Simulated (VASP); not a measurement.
A convergence study with VASP on GaP (zinc blende): one setting is varied, all else stays as given below, so the limit is that of these other settings.

```xyz
2
Lattice="0.0000 2.7250 2.7250 2.7250 0.0000 2.7250 2.7250 2.7250 0.0000" Properties=species:S:1:pos:R:3 pbc="T T T"
Ga     0.0000     0.0000     0.0000
P      1.3625     1.3625     1.3625
```

Level of theory: PBE GGA, VASP's PBE PAW potentials (set 64) (plane waves; VASP). The tightest run used: 550 eV cut-off, 17×17×17 Γ-centred mesh, Gaussian smearing of 0.050 eV, potentials Ga_d P.

```tsv
setting	E (eV/atom)	pressure (GPa)	irreducible k-points
1×1×1 mesh	3.9518	52.61	1
2×2×2 mesh	-3.4420	9.43	3
3×3×3 mesh	-4.3073	4.08	4
5×5×5 mesh	-4.5363	2.61	10
```

**Question.** These are the cheaper rows. Estimate the results at 17×17×17 mesh, and how far the last row shown lies from them.

**Answer.** 
```tsv
quantity	tightest run	last row shown is off by
E (eV/atom)	-4.5592	0.0229
pressure (GPa)	2.50	0.11
```

The compound is GaP in the zinc blende structure. The cell was not relaxed at this level.
